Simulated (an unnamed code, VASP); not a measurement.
# Cross-check of Ga2AsP between VASP and the unnamed code, part 2 of 2

Wanted: the spread between two codes on one cell, functional and k mesh. Of the first pair: The structure shown is the start of the unnamed-code relaxation below; VASP solves that cell, so the two are compared at the walk's first step.

VASP 6.6.1 and the unnamed code.

So far: Set-up; the unnamed code: relaxation, PBE.

## 3. VASP: single point, PBE, start cell, pair 1

Level of this step: PBE; plane waves and PAW (Ga_d, As, P) (VASP).

The same cell, functional, mesh and smearing now go to VASP, with its own data sets.

Lines of VASP's logs that name or quote its potential files are left out.

Contents of INCAR:

```
SYSTEM = Ga2AsP
PREC = Accurate
ENCUT = 400
EDIFF = 1E-06
NELM = 120
ISMEAR = -1
SIGMA = 0.02
LREAL = .FALSE.
ALGO = Normal
GGA = PE
NBANDS = 89
LORBIT = 11
LWAVE = .FALSE.
LCHARG = .FALSE.
ISIF = 2
LASPH = .TRUE.
GGA_COMPAT = .FALSE.
EFERMI = MIDGAP
KPAR = 4
```

Contents of POSCAR:

```
Ga2AsP
1.0
    3.8540860000      0.0000000000      0.0000000000
    0.0000000000      3.8540860000      0.0000000000
    0.0000000000      0.0000000000     22.6554400000
Ga As P
8 4 4
Direct
    0.0000000000      0.0000000000      0.0000000000
    0.5000000000      0.5000000000      0.1297088028
    0.0000000000      0.0000000000      0.2594176057
    0.5000000000      0.5000000000      0.3891264085
    0.0000000000      0.0000000000      0.5188352113
    0.5000000000      0.5000000000      0.6391264085
    0.0000000000      0.0000000000      0.7594176057
    0.5000000000      0.5000000000      0.8797088028
    0.5000000000      0.0000000000      0.0648544014
    0.0000000000      0.5000000000      0.1945632042
    0.5000000000      0.0000000000      0.3242720071
    0.0000000000      0.5000000000      0.4539808099
    0.5000000000      0.0000000000      0.5789808099
    0.0000000000      0.5000000000      0.6992720071
    0.5000000000      0.0000000000      0.8195632042
    0.0000000000      0.5000000000      0.9398544014
```

Contents of KPOINTS:

```
Automatic mesh
0
Gamma
6 6 1
0 0 0
```

PAW data sets: Ga_d, As and P (PBE family, release 64).

Launch:

```console
> mpirun -np 4 vasp_std
```

Numbers of over 12 decimals in the logs are rounded to 6 here.

The log of the run:

```text
[banner, memory and clock lines left out]
running    4 mpi-ranks, on    1 nodes
 distrk:  each k-point on    1 cores,    4 groups
 distr:  one band on    1 cores,    1 groups

 POSCAR found type information on POSCAR GaAsP
 POSCAR found :  3 types and      16 ions
 LDA part: xc-table for (Slater+PW92), standard interpolation
 POSCAR, INCAR and KPOINTS ok, starting setup
 FFT: planning ... GRIDC
 FFT: planning ... GRID_SOFT
 FFT: planning ... GRID
 WAVECAR not read
 entering main loop
       N       E                     dE             d eps       ncg     rms          rms(c)
DAV:   1     0.140392602263E+04    0.14039E+04   -0.52648E+04  1997   0.204E+03
DAV:   2     0.221669534114E+03   -0.11823E+04   -0.11365E+04  1852   0.591E+02
DAV:   3    -0.459356865784E+02   -0.26761E+03   -0.24990E+03  2190   0.190E+02
DAV:   4    -0.691758124725E+02   -0.23240E+02   -0.22813E+02  2060   0.551E+01
DAV:   5    -0.708112718211E+02   -0.16355E+01   -0.16278E+01  2624   0.150E+01    0.107E+01
DAV:   6    -0.692288180799E+02    0.15825E+01   -0.32021E+00  2535   0.137E+01    0.633E+00
DAV:   7    -0.690779623184E+02    0.15086E+00   -0.19318E+00  2019   0.421E+00    0.182E+00
DAV:   8    -0.690729331461E+02    0.50292E-02   -0.38667E-01  2141   0.502E+00    0.388E-01
DAV:   9    -0.690735543918E+02   -0.62125E-03   -0.59036E-02  2005   0.305E+00    0.180E-01
DAV:  10    -0.690747411478E+02   -0.11868E-02   -0.14384E-02  2350   0.128E+00    0.140E-01
DAV:  11    -0.690750317398E+02   -0.29059E-03   -0.24289E-03  2262   0.348E-01    0.698E-02
DAV:  12    -0.690754921255E+02   -0.46039E-03   -0.82163E-04  1887   0.329E-01    0.351E-02
DAV:  13    -0.690754915751E+02    0.55044E-06   -0.14942E-04  2167   0.169E-01    0.154E-02
DAV:  14    -0.690754986530E+02   -0.70779E-05   -0.78962E-05  2366   0.418E-02    0.136E-02
DAV:  15    -0.690755010028E+02   -0.23499E-05   -0.29194E-06  1638   0.345E-02    0.115E-02
DAV:  16    -0.690755058126E+02   -0.48098E-05   -0.15626E-05  1920   0.619E-02    0.917E-03
DAV:  17    -0.690755043636E+02    0.14490E-05   -0.44930E-06  1976   0.398E-02    0.516E-03
DAV:  18    -0.690755038647E+02    0.49883E-06   -0.10632E-06  1112   0.149E-02
   1 F= -.69075504E+02 E0= -.69075504E+02  d E =-.229822E-12
```

Parts of OUTCAR (step 3):

```text
ion  position               nearest neighbor table
   1  0.000  0.000  0.000-  16 2.36  16 2.36   9 2.42   9 2.42
   2  0.500  0.500  0.130-  10 2.42  10 2.42   9 2.42   9 2.42
   3  0.000  0.000  0.259-  11 2.42  11 2.42  10 2.42  10 2.42
   4  0.500  0.500  0.389-  11 2.42  11 2.42  12 2.42  12 2.42
   5  0.000  0.000  0.519-  13 2.36  13 2.36  12 2.42  12 2.42
   6  0.500  0.500  0.639-  13 2.36  13 2.36  14 2.36  14 2.36
   7  0.000  0.000  0.759-  15 2.36  15 2.36  14 2.36  14 2.36
   8  0.500  0.500  0.880-  16 2.36  16 2.36  15 2.36  15 2.36
   9  0.500  0.000  0.065-   1 2.42   1 2.42   2 2.42   2 2.42
  10  0.000  0.500  0.195-   2 2.42   2 2.42   3 2.42   3 2.42
  11  0.500  0.000  0.324-   3 2.42   4 2.42   4 2.42   3 2.42
  12  0.000  0.500  0.454-   5 2.42   5 2.42   4 2.42   4 2.42
  13  0.500  0.000  0.579-   6 2.36   6 2.36   5 2.36   5 2.36
  14  0.000  0.500  0.699-   6 2.36   7 2.36   7 2.36   6 2.36
  15  0.500  0.000  0.820-   7 2.36   7 2.36   8 2.36   8 2.36
  16  0.000  0.500  0.940-   8 2.36   8 2.36   1 2.36   1 2.36

  LATTYP: Found a simple tetragonal cell.
 ALAT       =     3.8540860000
 C/A-ratio  =     5.8782912473

 Subroutine GETGRP returns: Found  8 space group operations
 (whereof  4 operations were pure point group operations)

The static configuration has the point symmetry C_2v.
 The point group associated with its full space group is D_2d.

 Found     10 irreducible k-points:

   k-points           NKPTS =     10   k-points in BZ     NKDIM =     10   number of bands    NBANDS=     89

   dimension x,y,z NGX =    28 NGY =   28 NGZ =  150
   dimension x,y,z NGXF=    56 NGYF=   56 NGZF=  300

   ENCUT  =  400.0 eV  29.40 Ry    5.42 a.u.   6.29  6.29 36.95*2*pi/ulx,y,z

   NELECT =     144.0000    total number of electrons

 k-points in reciprocal lattice and weights: Automatic mesh
   0.00000000  0.00000000  0.00000000       0.028
   0.16666667  0.00000000  0.00000000       0.111
   0.33333333  0.00000000  0.00000000       0.111
   0.50000000  0.00000000  0.00000000       0.056
   0.16666667  0.16666667  0.00000000       0.111
   0.33333333  0.16666667  0.00000000       0.222
   0.50000000  0.16666667  0.00000000       0.111
   0.33333333  0.33333333  0.00000000       0.111
   0.50000000  0.33333333  0.00000000       0.111
   0.50000000  0.50000000  0.00000000       0.028

 average (electrostatic) potential at core
       1 -65.7656       2 -65.7300       3 -65.7294       4 -65.7300       5 -65.7656
       6 -65.7977       7 -65.7988       8 -65.7977       9 -49.6181      10 -49.6280
      11 -49.6280      12 -49.6181      13 -83.8300      14 -83.8164      15 -83.8164
      16 -83.8300

 E-fermi :   5.1620

 k-point     1 :       0.0000    0.0000    0.0000
  band No.  band energies     occupation
    ...
     68       3.9521      2.00000
     69       3.9521      2.00000
     70       4.2769      2.00000
     71       4.6260      2.00000
     72       4.6260      2.00000
     73       5.6979      0.00000
     74       5.9598      0.00000
     75       5.9995      0.00000
     76       6.2404      0.00000
     77       6.4492      0.00000
    ...

 k-point     2 :       0.1667    0.0000    0.0000
  band No.  band energies     occupation
    ...
     68       3.8007      2.00000
     69       3.8570      2.00000
     70       3.8664      2.00000
     71       3.9852      2.00000
     72       4.5570      2.00000
     73       6.2971      0.00000
     74       6.5522      0.00000
     75       6.6215      0.00000
     76       6.6393      0.00000
     77       6.8633      0.00000
    ...

 k-point     3 :       0.3333    0.0000    0.0000
  band No.  band energies     occupation
    ...
     68       3.2386      2.00000
     69       3.3764      2.00000
     70       3.6774      2.00000
     71       3.9676      2.00000
     72       4.2838      2.00000
     73       6.2330      0.00000
     74       6.2509      0.00000
     75       6.5156      0.00000
     76       6.5207      0.00000
     77       6.8526      0.00000
    ...

  Total       10.7786123     10.7786123      4.7271629      0.0000000      0.0000000      0.0000000
  in kB       51.3166304     51.3166304     22.5058721      0.0000000      0.0000000      0.0000000
  external PRESSURE =      41.7130443 kB  Pullay stress =       0.0000000 kB

  energy-cutoff  :      400.00
  volume of cell :      336.52
      direct lattice vectors                 reciprocal lattice vectors
     3.854086000  0.000000000  0.000000000     0.259464890  0.000000000  0.000000000
     0.000000000  3.854086000  0.000000000     0.000000000  0.259464890  0.000000000
     0.000000000  0.000000000 22.655440000     0.000000000  0.000000000  0.044139509

 POSITION                                       TOTAL-FORCE (eV/Angst)
 -----------------------------------------------------------------------------------
      0.00000      0.00000      0.00000         0.000000      0.000000     -0.022672
      1.92704      1.92704      2.93861         0.000000      0.000000     -0.015084
      0.00000      0.00000      5.87722         0.000000      0.000000     -0.000000
      1.92704      1.92704      8.81583         0.000000      0.000000      0.015084
      0.00000      0.00000     11.75444         0.000000      0.000000      0.022672
      1.92704      1.92704     14.47969         0.000000      0.000000      0.013571
      0.00000      0.00000     17.20494         0.000000      0.000000     -0.000000
      1.92704      1.92704     19.93019         0.000000      0.000000     -0.013571
      1.92704      0.00000      1.46930         0.000000      0.000000      0.017683
      0.00000      1.92704      4.40791         0.000000      0.000000     -0.001735
      1.92704      0.00000      7.34653         0.000000      0.000000      0.001735
      0.00000      1.92704     10.28513         0.000000      0.000000     -0.017683
      1.92704      0.00000     13.11706         0.000000      0.000000     -0.016324
      0.00000      1.92704     15.84232         0.000000      0.000000      0.000853
      1.92704      0.00000     18.56756         0.000000      0.000000     -0.000853
      0.00000      1.92704     21.29281         0.000000      0.000000      0.016324
 -----------------------------------------------------------------------------------
    total drift:                                0.000000      0.000000      0.001148

  FREE ENERGIE OF THE ION-ELECTRON SYSTEM (eV)
  ---------------------------------------------------
  free  energy   TOTEN  =       -69.0755038647 eV

  energy  without entropy=      -69.0755038647  energy(sigma->0) =      -69.07550386

 total charge
# of ion       s       p       d       tot
------------------------------------------
    1        0.871   0.842  10.006  11.719
    2        0.881   0.834  10.001  11.716
    3        0.882   0.833  10.001  11.716
    4        0.881   0.834  10.001  11.716
    5        0.871   0.842  10.006  11.719
    6        0.861   0.849  10.012  11.723
    7        0.861   0.849  10.012  11.722
    8        0.861   0.849  10.012  11.723
    9        1.205   1.629   0.033   2.867
   10        1.206   1.626   0.034   2.865
   11        1.206   1.626   0.034   2.865
   12        1.205   1.629   0.033   2.867
   13        1.021   1.522   0.000   2.543
   14        1.020   1.525   0.000   2.545
   15        1.020   1.525   0.000   2.545
   16        1.021   1.522   0.000   2.543
--------------------------------------------------
tot         15.875  19.336  80.186 115.396

[... 3 further parts left out ...]
```

The run ends at a pressure of 4.17 GPa, with forces up to 0.023 eV/Å.

## 4. Comparison

Known differences besides the potentials themselves: the data sets hold 184 valence electrons in the unnamed code (on its default PAW (the set named soft_2) files) and 144 in VASP; the cutoff is 420 eV in the unnamed code and 400 eV in VASP. Total energies have different zeros and are not compared.

The largest component of a force difference here is 19 meV/Å.

## 5. The unnamed code: relaxation, PBE

This run makes the geometry at which the two programs are then compared. The cell compared in this pair holds 342.39 Å³, against 336.52 Å³ for the pair before.

The structure compared here is the end of the unnamed-code relaxation.

This is the run of step 2 again, met here at its other cell.

## 6. VASP: single point, PBE, cell relaxed in part, pair 2

The same cell, functional, mesh and smearing now go to VASP, with its own data sets.

INCAR, as its differences from that of step 3:

```diff
@@ -2,3 +2,3 @@
 PREC = Accurate
-ENCUT = 400
+ENCUT = 500
 EDIFF = 1E-06
```

Contents of POSCAR:

```
Ga2AsP
1.0
    3.8540855109      0.0000000000      0.0000000000
    0.0000000000      3.8540855109      0.0000000000
    0.0000000000      0.0000000000     23.0504919415
Ga As P
8 4 4
Direct
    0.0000000000      0.0000000000      0.0001847792
    0.5000000000      0.5000000000      0.1297577166
    0.0000000000      0.0000000000      0.2594176056
    0.5000000000      0.5000000000      0.3890774947
    0.0000000000      0.0000000000      0.5186504321
    0.5000000000      0.5000000000      0.6390654942
    0.0000000000      0.0000000000      0.7594176056
    0.5000000000      0.5000000000      0.8797697172
    0.5000000000      0.0000000000      0.0650300912
    0.0000000000      0.5000000000      0.1945847870
    0.5000000000      0.0000000000      0.3242504243
    0.0000000000      0.5000000000      0.4538051201
    0.5000000000      0.0000000000      0.5788018764
    0.0000000000      0.5000000000      0.6992428780
    0.5000000000      0.0000000000      0.8195923333
    0.0000000000      0.5000000000      0.9400333349
```

KPOINTS is that of step 3.

Launch:

```console
> mpirun -np 4 vasp_std
```

The log of the run:

```text
[... set-up lines as in an earlier step ...]
 entering main loop
       N       E                     dE             d eps       ncg     rms          rms(c)
DAV:   1     0.154539536330E+04    0.15454E+04   -0.59281E+04  2005   0.231E+03
DAV:   2     0.285631858327E+03   -0.12598E+04   -0.12024E+04  1780   0.681E+02
DAV:   3    -0.390048521031E+02   -0.32464E+03   -0.30346E+03  2197   0.216E+02
DAV:   4    -0.688244285504E+02   -0.29820E+02   -0.29259E+02  2052   0.629E+01
[...]
DAV:  14    -0.691319888792E+02   -0.57018E-05   -0.46807E-05  2400   0.337E-02    0.832E-03
DAV:  15    -0.691319915130E+02   -0.26338E-05   -0.56551E-06  2015   0.369E-02    0.263E-03
DAV:  16    -0.691319919707E+02   -0.45775E-06   -0.30094E-06  1640   0.280E-02
   1 F= -.69131992E+02 E0= -.69131992E+02  d E =-.230439E-10
```

Parts of OUTCAR (step 6):

```text
  Total        9.2030340      9.2030340      0.2057257      0.0000000      0.0000000      0.0000000
  in kB       43.0644317     43.0644317      0.9626675      0.0000000      0.0000000      0.0000000
  external PRESSURE =      29.0305103 kB  Pullay stress =       0.0000000 kB

 POSITION                                       TOTAL-FORCE (eV/Angst)
 -----------------------------------------------------------------------------------
      0.00000      0.00000      0.00426         0.000000      0.000000     -0.018592
      1.92704      1.92704      2.99098         0.000000      0.000000      0.000319
      0.00000      0.00000      5.97970         0.000000      0.000000      0.000000
      1.92704      1.92704      8.96843         0.000000      0.000000     -0.000319
      0.00000      0.00000     11.95515         0.000000      0.000000      0.018592
      1.92704      1.92704     14.73077         0.000000      0.000000      0.000262
      0.00000      0.00000     17.50495         0.000000      0.000000      0.000000
      1.92704      1.92704     20.27912         0.000000      0.000000     -0.000262
      1.92704      0.00000      1.49898         0.000000      0.000000     -0.002236
      0.00000      1.92704      4.48528         0.000000      0.000000      0.000272
      1.92704      0.00000      7.47413         0.000000      0.000000     -0.000272
      0.00000      1.92704     10.46043         0.000000      0.000000      0.002236
      1.92704      0.00000     13.34167         0.000000      0.000000      0.002002
      0.00000      1.92704     16.11789         0.000000      0.000000     -0.000313
      1.92704      0.00000     18.89201         0.000000      0.000000      0.000313
      0.00000      1.92704     21.66823         0.000000      0.000000     -0.002002
 -----------------------------------------------------------------------------------
    total drift:                                0.000000      0.000000     -0.000019

  FREE ENERGIE OF THE ION-ELECTRON SYSTEM (eV)
  ---------------------------------------------------
  free  energy   TOTEN  =       -69.1319919707 eV

  energy  without entropy=      -69.1319919707  energy(sigma->0) =      -69.13199197

[... 1 part as in an earlier step ...]

[... 2 further parts left out ...]
[key lines of the parts left out:]
E-fermi :   4.9387
```

The run ends at a pressure of 2.90 GPa, with forces up to 0.019 eV/Å.

## 7. Differences

What differs besides the data sets and the points named for the pairs above, as far as they apply: the data sets hold 184 valence electrons in the unnamed code (on its default PAW (the set named soft_2) files) and 144 in VASP; the cutoff is 420 eV in the unnamed code and 500 eV in VASP; the unnamed code's pressure holds a Pulay correction, VASP's none. Total energies have different zeros and are not compared.

Both answers:

| quantity | unnamed code | VASP | difference |
| --- | --- | --- | --- |
| pressure (GPa) | 2.82 | 2.90 | -0.08 |
| gap on the k mesh (eV) | 0.879 | 0.880 | -0.001 |

The largest component of a force difference here is 18 meV/Å. A gap on the mesh is an upper bound, since the band edges may lie between its points.

## 8. What came out

| Item | Value |
| --- | --- |
| r.m.s. force difference (single point, PBE, start cell, pair 1) | 4.0 meV/Å |
| difference in gap on the k mesh (single point, PBE, cell relaxed in part, pair 2) | -9.2e-4 eV |

In words: The r.m.s. force difference is 4.0 meV/Å (single point, PBE, start cell, pair 1), within the 12 meV/Å picked in this series as the mark of a large difference. The data sets hold unlike numbers of valence electrons (184 in the unnamed code and 144 in VASP), so part of the differences may come from the potentials. How closely two codes agree says nothing of how well the functional describes the real material.

[Lines on the potential files, build, host, timing and source positions are cut from VASP's logs without a mark.]

[Logs are printed without paths, hosts, clocks, repeated set-up lines and the standing remarks that a program may print on its own settings, such as how far it seeks lower states.]

[Hosts, paths, dates, database ids (printed as entryN), source tags and the programs' standing remarks are cut or masked in the printed files.]

[VASP runs that did not converge can be left out without a line of their own.]
